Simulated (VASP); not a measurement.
The system is BaFeO3.

```
Ba Fe O
1.0
     5.77612    0.00000    0.00000
     0.00000    5.77612    0.00000
     0.00000    0.00000    4.17527
Ba Fe O
2 2 6
Direct
  0.00000 0.50000 0.50000
  0.50000 0.00000 0.50000
  0.00000 0.00000 0.00000
  0.50000 0.50000 0.00000
  0.69662 0.19662 0.00000
  0.80338 0.69662 0.00000
  0.19662 0.30338 0.00000
  0.30338 0.80338 0.00000
  0.00000 0.00000 0.50000
  0.50000 0.50000 0.50000
```

The cell was built by a generator and needn't be a form met in nature.

```yaml
Program: VASP 6.6.1
Task: relaxation of cell and atoms
Functional: PBE
Potentials_or_basis: VASP PAW PBE potentials, release 64 (Ba_sv, Fe, O)
Cutoff: 520 eV
k_mesh: 3 × 3 × 4
Occupations: gaussian, width 0.15 eV
Spin: collinear spin, ferromagnetic start
Starting_moments: "[0.0, 0.0, 3.0, 3.0, 0.0, 0.0, 0.0, 0.0, 0.0, 0.0] μB"
```

At the start: pressure -8.7 GPa; volume 13.93 Å³/atom.

**Question.** How do energy, volume and symmetry change on relaxing?

**Answer.** Over 10 steps the energy falls by 164.6 meV/atom and the volume is 12.53 Å³/atom (-10.0 %); space group P4/mmm (No. 123, to 0.05 Å); moment 7.43 μB per cell.

Step by step:
```
step  energy change (eV)  largest force (eV/Å)  pressure (GPa)  volume (Å³)
   1              0.0000                1.3090           -8.69       139.30
   2             -0.7817                1.2590            3.13       124.61
   3             -0.7830                1.2519            3.84       124.15
   4             -1.1268                0.7853            2.45       124.59
   5             -1.3487                0.3198            1.43       125.22
   6             -1.3686                0.2135            1.17       125.40
   7             -1.5515                0.1562           -2.44       127.83
   8             -1.5812                0.1100           -3.47       128.94
   9             -1.6054                0.0087            3.37       122.76
  10             -1.6459                0.0610           -0.04       125.34
```

Final structure:
```xyz
10
Lattice="5.6437 0.0000 0.0000 0.0000 5.6437 0.0000 0.0000 0.0000 3.9350" Properties=species:S:1:pos:R:3 pbc="T T T"
Ba    0.0000    2.8219    1.9675
Ba    2.8219    0.0000    1.9675
Fe    0.0000    0.0000    0.0000
Fe    2.8219    2.8219    0.0000
O     4.2212    1.3993    0.0000
O     4.2444    4.2212    0.0000
O     1.3993    1.4226    0.0000
O     1.4226    4.2444    0.0000
O     0.0000    5.6437    1.9675
O     2.8219    2.8219    1.9675
```

Caveat: the k mesh is coarse (spacing up to 0.38 Å⁻¹), so the values aren't converged; only a ferromagnetic start was run, and an antiferromagnetic order may lie lower in energy.

Timing: the PBE cell relaxation behind this (10 atoms in its input) took 3.4 min on one MPI rank of Intel Xeon 6975P-C (Granite Rapids). The command was `mpirun -np 1 vasp_std > vasp.out`. The host was shared with other jobs.
